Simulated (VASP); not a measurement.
A convergence study with VASP on NaBr (rock salt): one setting is varied, all else stays as given below, so the limit is that of these other settings.

```yaml
crystal:
  lattice:
    - [0.00000, 2.98500, 2.98500]
    - [2.98500, 0.00000, 2.98500]
    - [2.98500, 2.98500, 0.00000]
  atoms:
    - { symbol: Na, position: [0.00000, 0.00000, 0.00000] }
    - { symbol: Br, position: [0.50000, 0.50000, 0.50000] }
```

All values below come from PBE GGA, VASP's PBE PAW potentials (set 64) (plane waves; VASP). The tightest run used: 550 eV cut-off, 17×17×17 Γ-centred mesh, Gaussian smearing of 0.050 eV, potentials Na_pv Br.

Question: The settings run are 1×1×1 mesh; 2×2×2 mesh; 3×3×3 mesh; 4×4×4 mesh; 5×5×5 mesh; 6×6×6 mesh; 7×7×7 mesh; 8×8×8 mesh; 9×9×9 mesh; 10×10×10 mesh; 11×11×11 mesh; 12×12×12 mesh; 13×13×13 mesh; 14×14×14 mesh; 15×15×15 mesh; 16×16×16 mesh; 17×17×17 mesh. From which on does the stress (every component) stay within 0.2 GPa of the tightest run?

Answer: From 4×4×4 mesh on: it is off by 0.04 there and by no more than 0.2 in any finer run, while 3×3×3 mesh is off by 0.27.
| setting | E (eV/atom) | pressure (GPa) | irreducible k-points | difference judged (GPa) |
|---|---|---|---|---|
| 1×1×1 mesh | -0.4845 | 24.28 | 1 | 23.58 |
| 2×2×2 mesh | -2.8889 | 2.95 | 3 | 2.25 |
| 3×3×3 mesh | -3.0436 | 0.97 | 4 | 0.27 |
| 4×4×4 mesh | -3.0566 | 0.74 | 8 | 0.04 |
| 5×5×5 mesh | -3.0580 | 0.71 | 10 | 0.01 |
| 6×6×6 mesh | -3.0582 | 0.70 | 16 | 0.00 |
| 7×7×7 mesh | -3.0583 | 0.70 | 20 | 0.00 |
| 8×8×8 mesh | -3.0583 | 0.70 | 29 | 0.00 |
| 9×9×9 mesh | -3.0583 | 0.70 | 35 | 0.00 |
| 10×10×10 mesh | -3.0583 | 0.70 | 47 | 0.00 |
| 11×11×11 mesh | -3.0583 | 0.70 | 56 | 0.00 |
| 12×12×12 mesh | -3.0583 | 0.70 | 72 | 0.00 |
| 13×13×13 mesh | -3.0583 | 0.70 | 84 | 0.00 |
| 14×14×14 mesh | -3.0583 | 0.70 | 104 | 0.00 |
| 15×15×15 mesh | -3.0583 | 0.70 | 120 | 0.00 |
| 16×16×16 mesh | -3.0583 | 0.70 | 145 | 0.00 |
| 17×17×17 mesh | -3.0583 | 0.70 | 165 | 0.00 |

Left out are rungs that failed or repeat a setting and relaxations that didn't move; long series are thinned to 24 rows.

The compound is NaBr in the rock salt structure. The cell was not relaxed at this level.
